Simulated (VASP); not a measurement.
Calculation: PBE GGA, VASP's PBE PAW potentials (set 64) (plane waves; VASP).

The input files of a VASP run:

File KPOINTS:
```
Regular mesh
0
Gamma
 3 3 2
0 0 0
```

**POSCAR**
```
TaS2
3.4667550
  1.0000000000   0.0000000000   0.0000000000
 -0.4999998558   0.8660254330   0.0000000000
  0.0000000000   0.0000000000   1.8233033485
Ta S
1 2
Cartesian
  0.0000000000   0.0000000000   0.0000000000
  0.5000005481   0.2886748557   1.3752812497
 -0.0000004038   0.5773505773   0.4480220988
```

### INCAR
```
ALGO = Normal   ! blocked Davidson
GGA = PE   ! PBE
LWAVE = F
LASPH = T
LREAL = F   ! projection in real space or not
LMAXMIX = 6   ! l cut-off of mixed one-centre charges
NELM = 100   ! most electronic steps
EDIFF = 1E-6
ENCUT = 300
ISIF = 2
SYSTEM = TaS2
SIGMA = 0.1   ! width (eV)
LCHARG = F
ISMEAR = -1   ! Fermi-Dirac
PREC = Accurate
```

POTCAR, in this order: Ta_pv S (PBE.64 set). Program: vasp_std.

Output

### OUTCAR
```
 ion  position               nearest neighbor table
   1  0.000  0.000  0.000-   2 2.53   3 2.53   3 2.53   2 2.53   2 2.53   3 2.53
   2  0.667  0.333  0.754-   1 2.53   1 2.53   1 2.53
   3  0.333  0.667  0.246-   1 2.53   1 2.53   1 2.53
  LATTYP: Found a hexagonal cell.
 ALAT       =     3.4667550000
 C/A-ratio  =     1.8233033485
 Subroutine PRICEL returns:
 Original cell was already a primitive cell.
 Subroutine GETGRP returns: Found 12 space group operations
The static configuration has the point symmetry D_3d.
The dynamic configuration has the point symmetry D_3d.
 Subroutine INISYM returns: Found 12 space group operations
 Subroutine IBZKPT returns following result:
 Found      6 irreducible k-points:

 Following reciprocal coordinates:
            Coordinates               Weight
  0.000000  0.000000  0.000000      1.000000
  0.333333  0.000000  0.000000      6.000000
  0.333333  0.333333  0.000000      2.000000
  0.000000  0.000000  0.500000      1.000000
  0.333333  0.000000  0.500000      6.000000
  0.333333  0.333333  0.500000      2.000000
   k-points           NKPTS =      6   k-points in BZ     NKDIM =      6   number of bands    NBANDS=     15
   number of dos      NEDOS =    301   number of ions     NIONS =      3
   total plane-waves  NPLWV =  14400
   dimension x,y,z NGX =    20 NGY =   20 NGZ =   36
   dimension x,y,z NGXF=    40 NGYF=   40 NGZF=   72
   ions per type =               1   2
   PREC   = accura    normal or accurate (medium, high low for compatibility)
   ISTART =      0    job   : 0-new  1-cont  2-samecut
   ICHARG =      2    charge: 1-file 2-atom 10-const
   ISPIN  =      1    spin polarized calculation?
   LNONCOLLINEAR =      F non collinear calculations
   LSORBIT =      F    spin-orbit coupling
   INIWAV =      1    electr: 0-lowe 1-rand  2-diag
   ENCUT  =  300.0 eV  22.05 Ry    4.70 a.u.   4.90  4.90  8.93*2*pi/ulx,y,z
   NELM   =    100;   NELMIN=  2; NELMDL= -5     # of ELM steps
   EDIFF  = 0.1E-05   stopping-criterion for ELM
   LREAL  =      F    real-space projection
   NLSPLINE    = F    spline interpolate recip. space projectors
   LMAXMIX     =    6 max onsite mixed and CHGCAR
   VOSKOWN=      0    Vosko Wilk Nusair interpolation
   EDIFFG = 0.1E-04   stopping-criterion for IOM
   NSW    =      0    number of steps for IOM
   NBLOCK =      1;   KBLOCK =      1    inner block; outer block
   IBRION =     -1    ionic relax: 0-MD 1-quasi-New 2-CG
   NFREE  =      0    steps in history (QN), initial steepest desc. (CG)
   ISIF   =      2    stress and relaxation
   ISYM   =      2    0-nonsym 1-usesym 2-fastsym
   TEIN   =    0.0    initial temperature
   TEBEG  =    0.0;   TEEND  =   0.0 temperature during run
   SMASS  =  -3.00    Nose mass-parameter (am)
   PSTRESS=    0.0 pullay stress
   NELECT =      23.0000    total number of electrons
   EFERMI =   0.00;   METHOD = LEGACY
   ISMEAR =    -1;   SIGMA  =   0.10  broadening in eV -4-tet -1-fermi 0-gaus
   IALGO  =     38    algorithm
   LDIAG  =      T    sub-space diagonalisation (order eigenvalues)
   IMIX   =      4    mixing-type and parameters
     AMIX     =   0.40;   BMIX     =  1.00
     AMIX_MAG =   1.60;   BMIX_MAG =  1.00
     AMIN     =   0.10
   GGA     = PE    functional components
   VOSKOWN =     0    Vosko Wilk Nusair interpolation
   LHFCALC =     F    Hartree Fock is set to
   LHFONE  =     F    Hartree Fock one center treatment
   AEXX    =    0.0000 exact exchange contribution
   IVDW    =     0    specifies the selected vdW correction
   LEPSILON=     F    determine dielectric tensor
   LRPA    =     F    only Hartree local field effects (RPA)
  energy-cutoff  :      300.00
  volume of cell :       65.79
      direct lattice vectors                 reciprocal lattice vectors
...
```

OSZICAR:
```
       N       E                     dE             d eps       ncg     rms          rms(c)
DAV:   1     0.769910671994E+02    0.76991E+02   -0.91520E+03   204   0.884E+02
DAV:   2    -0.212069406534E+02   -0.98198E+02   -0.97304E+02   229   0.227E+02
DAV:   3    -0.249999470845E+02   -0.37930E+01   -0.36038E+01   236   0.434E+01
DAV:   4    -0.250491404068E+02   -0.49193E-01   -0.49172E-01   244   0.502E+00
DAV:   5    -0.250501477679E+02   -0.10074E-02   -0.10070E-02   243   0.670E-01    0.174E+01
DAV:   6    -0.231408387847E+02    0.19093E+01   -0.10470E+01   208   0.194E+01    0.100E+01
DAV:   7    -0.230348225383E+02    0.10602E+00   -0.74874E-01   222   0.534E+00    0.436E+00
DAV:   8    -0.230188402635E+02    0.15982E-01   -0.15478E-01   215   0.273E+00    0.688E-01
DAV:   9    -0.230170848825E+02    0.17554E-02   -0.14943E-02   229   0.881E-01    0.402E-01
DAV:  10    -0.230171345876E+02   -0.49705E-04   -0.20293E-03   252   0.285E-01    0.141E-01
DAV:  11    -0.230171020595E+02    0.32528E-04   -0.99072E-04   251   0.209E-01    0.538E-02
DAV:  12    -0.230171381320E+02   -0.36072E-04   -0.20593E-04   230   0.863E-02    0.155E-02
DAV:  13    -0.230171361118E+02    0.20202E-05   -0.55485E-05   259   0.439E-02    0.148E-02
DAV:  14    -0.230171367443E+02   -0.63244E-06   -0.30608E-06   214   0.127E-02
   1 F= -.23017137E+02 E0= -.22976603E+02  d E =-.810668E-01
```

**OUTCAR**
```
------------------------ aborting loop because EDIFF is reached ----------------------------------------
  FORCE on cell =-STRESS in cart. coord.  units (eV):
  Direction    XX          YY          ZZ          XY          YZ          ZX
  --------------------------------------------------------------------------------------
  Total       -2.5953012     -2.5953013     -2.6661344     -0.0000004      0.0000000     -0.0000000
  in kB      -63.2032360    -63.2032402    -64.9282351     -0.0000105      0.0000000     -0.0000000
  external PRESSURE =     -63.7782371 kB  Pullay stress =       0.0000000 kB
  volume of cell :       65.79
      direct lattice vectors                 reciprocal lattice vectors
     3.466755000  0.000000000  0.000000000     0.288454188  0.166539050  0.000000000
    -1.733377000  3.002298000  0.000000000     0.000000000  0.333078195  0.000000000
     0.000000000  0.000000000  6.320946000     0.000000000  0.000000000  0.158204168
  FREE ENERGIE OF THE ION-ELECTRON SYSTEM (eV)
  ---------------------------------------------------
  free  energy   TOTEN  =       -23.0171367443 eV

  energy  without entropy=      -22.9360699285  energy(sigma->0) =      -22.97660334
```
(Selected blocks of OUTCAR.)

File OUTCAR:
```
 val. band max:        3.5978916202   @ k =   0.3333   0.0000   0.0000

 cond. band min:       4.3131493928   @ k =   0.0000   0.0000   0.5000


 Fermi energy:         3.6787976982

 k-point     1 :       0.0000    0.0000    0.0000
  band No.  band energies     occupation
      1     -31.3826      2.00000
      2     -31.3744      2.00000
      3     -31.3744      2.00000
      4     -10.0642      2.00000
      5      -8.5594      2.00000
      6      -1.9793      2.00000
      7       0.5797      2.00000
      8       0.5797      2.00000
      9       2.7347      1.99984
     10       3.4774      1.76452
     11       3.4774      1.76451
     12       4.3267      0.00306
     13       4.3268      0.00306
     14       4.4261      0.00114
     15       7.8285      0.00000

 k-point     2 :       0.3333    0.0000    0.0000
  band No.  band energies     occupation
      1     -31.5155      2.00000
      2     -31.4079      2.00000
      3     -31.3571      2.00000
      4      -8.9600      2.00000
      5      -8.4379      2.00000
      6      -1.1540      2.00000
      7      -0.2876      2.00000
      8      -0.1288      2.00000
      9       0.7550      2.00000
     10       1.8379      2.00000
     11       2.1991      2.00000
     12       3.5979      1.38382
     13       5.9473      0.00000
     14       6.1226      0.00000
     15       8.3060      0.00000

 k-point     3 :       0.3333    0.3333    0.0000
  band No.  band energies     occupation
      1     -31.5052      2.00000
      2     -31.5052      2.00000
      3     -31.3444      2.00000
      4      -8.3058      2.00000
      5      -8.3058      2.00000
      6      -0.9679      2.00000
      7      -0.6072      2.00000
      8      -0.6072      2.00000
      9       0.7484      2.00000
     10       0.7484      2.00000
     11       1.1923      2.00000
     12       5.3766      0.00000
     13       5.9531      0.00000
     14       5.9531      0.00000
     15       7.9877      0.00000
...
```

At this cut-off the stress carries a Pulay error, which pulls relaxed volumes low.  Unless said otherwise, spin-orbit coupling is left out, though it shifts the bands of the heavy elements here.

The structure comes from a computed database's TaS2 entry; how it stands against other phases isn't given here. The cell was not relaxed at this level. The k-mesh is coarse (spacing up to 0.70 per Å, 2π included), so the numbers may not be converged in it. The run is one of a series of settings (KPOINTS 3×3×2 Γ-centred mesh against the base run), some of them coarse on purpose. The electron count is odd and the run is not spin-polarised, which forces a metal.
